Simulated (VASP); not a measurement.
Input of a VASP 6.6.1 run:

The input INCAR:

```
PREC = Accurate
ENCUT = 520
EDIFF = 1E-7
ISMEAR = -1
SIGMA = 0.05
LREAL = F
LASPH = T
NELM = 100
ALGO = Fast
ISIF = 2
LWAVE = F
LCHARG = F
GGA = PE
NBANDS = 56
```

KPOINTS

```
Automatic mesh
0
Gamma
  2 3 2
```

POSCAR

```
SiOsPd
1.0
    7.1860630000      0.0000000000      0.0000000000
   -0.0024770000      5.9227620000      0.0000000000
    0.0000000000      0.0000000000     11.2693710000
Os Si Pd
4 4 4
Direct
    0.1335289015      0.0908753382      0.0750626632
    0.6943606712      0.5508793026      0.2299361695
    0.3479730273      0.5256748456      0.0887504724
    0.7953488290      1.0015310424      0.2267815125
    0.6095468152      0.7326667862      0.0758049407
    0.1191405807      0.7467576783      0.2646254170
    0.8591133264      0.2795670331      0.0645341253
    0.3544644452      0.2712292002      0.2399601539
    0.5730537120      0.0977299105      0.0695188755
    0.0411601935      0.3971511940      0.2437172403
    0.9293841137      0.6745224610      0.1006936412
    0.4182363413      0.8904713713      0.2327424485
```

Potentials or basis: VASP PAW PBE potentials, release 64 (Os, Si, Pd).

Command:

```bash
$ cat potpaw_PBE.64/Os/POTCAR potpaw_PBE.64/Si/POTCAR potpaw_PBE.64/Pd/POTCAR > POTCAR
$ mpirun -np 1 vasp_std > vasp.out
```

Problem. Estimate the largest force.

Solution. 7.222 eV/Å.

Problem. Predict the band gap on the k mesh.

Solution. None (metal or under the smearing width).

Forces in eV/Å, atoms in the order of the input:
```
Os   1.475 -0.329  1.839
Os  -2.963 -3.071  4.470
Os  -2.413 -0.982  0.218
Os   2.116 -0.364  1.579
Si  -0.270  0.402 -3.357
Si   0.069  3.210  0.069
Si  -0.041  0.041  0.060
Si   0.802 -0.111 -0.041
Pd  -1.840  3.984 -3.288
Pd   0.778 -3.873  2.181
Pd   3.320  1.935 -6.115
Pd  -1.034 -0.844  2.384
```

Caveat: the k mesh is coarse (spacing up to 0.44 Å⁻¹), so the values aren't converged. The run has no spin-orbit coupling, so splittings on Os are missing.

Cost: the PBE single point behind this (12 atoms in its input) needed 5 min of wall time on one MPI rank of Intel Xeon 6975P-C (Granite Rapids). The host was shared with other jobs, which can slow a run.
